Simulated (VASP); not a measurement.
## VASP 6.6.1 run: SrZrO3

INCAR

```
EDIFF = 1E-7
NSW = 0
NBANDS = 28
PREC = Accurate
ENCUT = 520
LCHARG = .FALSE.
SIGMA = 0.1
LWAVE = .FALSE.
ISMEAR = 0
ISIF = 2
LREAL = .FALSE.
NELM = 50
IBRION = -1
LASPH = .TRUE.
GGA = PE
```

KPOINTS

```
KPOINTS created by Atomic Simulation Environment
0
Gamma
6 6 6
0 0 0
```

POSCAR

```
Sr Zr O
 1.0000000000000000
     4.1891442708000000    0.0000000000000000    0.0000000000000000
     0.0000000000000000    4.1891442708000000    0.0000000000000000
     0.0000000000000000    0.0000000000000000    4.1287986040000000
 Sr  Zr  O
   1   1   3
Cartesian
  0.0000000000000000  0.0000000000000000  0.0000000000000000
  2.0945721354000004  2.0945721354000004  2.0643993020000004
  2.0945721354000004  2.0945721354000004  0.0000000000000000
  2.0945721354000004  0.0000000000000000  2.0643993020000004
  0.0000000000000000  2.0945721354000004  2.0643993020000004
```

The recommended PBE PAW datasets give the neutral cell 40 valence electrons.

Command

```
mpirun -np 1 vasp_std
```

OSZICAR

```
N       E                     dE             d eps       ncg     rms          rms(c)
DAV:   1     0.304164084202E+03    0.30416E+03   -0.22537E+04  2240   0.143E+03
DAV:   2    -0.283284677472E+02   -0.33249E+03   -0.32292E+03  2756   0.357E+02
DAV:   3    -0.482120705488E+02   -0.19884E+02   -0.19811E+02  3460   0.804E+01
DAV:   4    -0.487993725039E+02   -0.58730E+00   -0.58638E+00  3304   0.110E+01
DAV:   5    -0.488071382927E+02   -0.77658E-02   -0.77650E-02  3168   0.115E+00    0.303E+01
DAV:   6    -0.414146482607E+02    0.73925E+01   -0.37695E+01  2792   0.362E+01    0.149E+01
DAV:   7    -0.413599583338E+02    0.54690E-01   -0.25678E+00  3068   0.870E+00    0.102E+01
DAV:   8    -0.413475958526E+02    0.12362E-01   -0.35254E-01  2672   0.442E+00    0.102E+00
DAV:   9    -0.413391333135E+02    0.84625E-02   -0.76155E-02  3140   0.154E+00    0.656E-01
DAV:  10    -0.413402316749E+02   -0.10984E-02   -0.12320E-02  3232   0.817E-01    0.258E-01
DAV:  11    -0.413401795661E+02    0.52109E-04   -0.10444E-03  2860   0.241E-01    0.536E-02
DAV:  12    -0.413402468878E+02   -0.67322E-04   -0.13496E-04  2792   0.827E-02    0.377E-02
DAV:  13    -0.413402468377E+02    0.50078E-07   -0.15012E-05  3148   0.285E-02    0.127E-02
DAV:  14    -0.413402463899E+02    0.44784E-06   -0.19257E-06  3100   0.932E-03    0.573E-03
DAV:  15    -0.413402460821E+02    0.30783E-06   -0.55404E-07  2712   0.485E-03    0.106E-03
DAV:  16    -0.413402460064E+02    0.75703E-07   -0.64848E-08  2132   0.164E-03
   1 F= -.41340246E+02 E0= -.41340246E+02  d E =-.103434E-16
```

From OUTCAR

```
k-points           NKPTS =     40   k-points in BZ     NKDIM =     40   number of bands    NBANDS=     28

   NELECT =      40.0000    total number of electrons

   dimension x,y,z NGX =    32 NGY =   32 NGZ =   32
   dimension x,y,z NGXF=    64 NGYF=   64 NGZF=   64

  energy-cutoff  :      520.00
  volume of cell :       72.46
      direct lattice vectors                 reciprocal lattice vectors
     4.189144271  0.000000000  0.000000000     0.238712237  0.000000000  0.000000000
     0.000000000  4.189144271  0.000000000     0.000000000  0.238712237  0.000000000
     0.000000000  0.000000000  4.128798604     0.000000000  0.000000000  0.242201206

 k-points in reciprocal lattice and weights: KPOINTS created by Atomic Simulation Env
   0.00000000  0.00000000  0.00000000       0.005
   0.16666667  0.00000000  0.00000000       0.019
   0.33333333  0.00000000  0.00000000       0.019
   0.50000000  0.00000000  0.00000000       0.009
   0.16666667  0.16666667  0.00000000       0.019
   0.33333333  0.16666667  0.00000000       0.037
   0.50000000  0.16666667  0.00000000       0.019
   0.33333333  0.33333333  0.00000000       0.019
   ...

 E-fermi :   4.2254

 k-point     1 :       0.0000    0.0000    0.0000
  band No.  band energies     occupation
      1     -43.3097      2.00000
      2     -29.8966      2.00000
      3     -21.5018      2.00000
      4     -21.4778      2.00000
      5     -21.4778      2.00000
      6     -12.9059      2.00000
      7     -12.5325      2.00000
      8     -12.4667      2.00000
      9     -11.8420      2.00000
     10     -11.8420      2.00000
     11     -11.8309      2.00000
     12       1.8253      2.00000
     13       1.8253      2.00000
     14       1.9224      2.00000
     15       2.6634      2.00000
     16       2.6634      2.00000
     17       2.7125      2.00000
     18       3.3291      2.00000
     19       3.3291      2.00000
     20       3.3669      2.00000
     21       6.9301      0.00000
     22       6.9900      0.00000
     23       6.9900      0.00000
     24       8.1304      0.00000
     25       8.5592      0.00000
     26       8.6579      0.00000
     27      11.1397      0.00000
     28      11.3393      0.00000

 k-point     2 :       0.1667    0.0000    0.0000
  band No.  band energies     occupation
      1     -43.3088      2.00000
      2     -29.8949      2.00000
      3     -21.5429      2.00000
      4     -21.5001      2.00000
      5     -21.4761      2.00000
      6     -12.9821      2.00000
      7     -12.5137      2.00000
      8     -12.3107      2.00000
      9     -11.8389      2.00000
     10     -11.8276      2.00000
     11     -11.6813      2.00000
     12       1.4997      2.00000
     13       1.7776      2.00000
     14       1.8684      2.00000
     15       2.4215      2.00000
     16       2.4729      2.00000
     17       2.4936      2.00000
     18       2.5785      2.00000
     19       3.2660      2.00000
     20       3.3068      2.00000
     21       7.0795      0.00000
     22       7.5113      0.00000
     23       7.5647      0.00000
     24       8.6700      0.00000
     25       8.9322      0.00000
     26       9.0181      0.00000
     27      11.2801      0.00000
     28      11.4695      0.00000

 ...

  Total       -0.2212654     -0.2212654      1.4189018      0.0000000      0.0000000      0.0000000
  in kB       -4.8927141     -4.8927141     31.3753515      0.0000000      0.0000000      0.0000000
  external PRESSURE =       7.1966411 kB  Pullay stress =       0.0000000 kB

 POSITION                                       TOTAL-FORCE (eV/Angst)
 -----------------------------------------------------------------------------------
      0.00000      0.00000      0.00000         0.000000      0.000000      0.000000
      2.09457      2.09457      2.06440         0.000000      0.000000      0.000000
      2.09457      2.09457      0.00000         0.000000      0.000000      0.000000
      2.09457      0.00000      2.06440         0.000000      0.000000      0.000000
      0.00000      2.09457      2.06440         0.000000      0.000000      0.000000
 -----------------------------------------------------------------------------------
    total drift:                                0.000000     -0.000000     -0.000000

  FREE ENERGIE OF THE ION-ELECTRON SYSTEM (eV)
  ---------------------------------------------------
  free  energy   TOTEN  =       -41.3402460064 eV

  energy  without entropy=      -41.3402460064  energy(sigma->0) =      -41.34024601
```

It converged. Results: gap between bands v and c on the k mesh 3.27 eV; least direct gap on the k mesh 3.56 eV; pressure 0.7 GPa. Band v is the last that the valence electrons fill when counted band by band, and c is the next.

On sound settings PBE gives a gap of 3.27 eV on its mesh and a pressure of 0.7 GPa for the intended cell.

The run took about 61 s on one core of a shared host (Intel Xeon Platinum 8488C) and held 0.22 GiB at most.
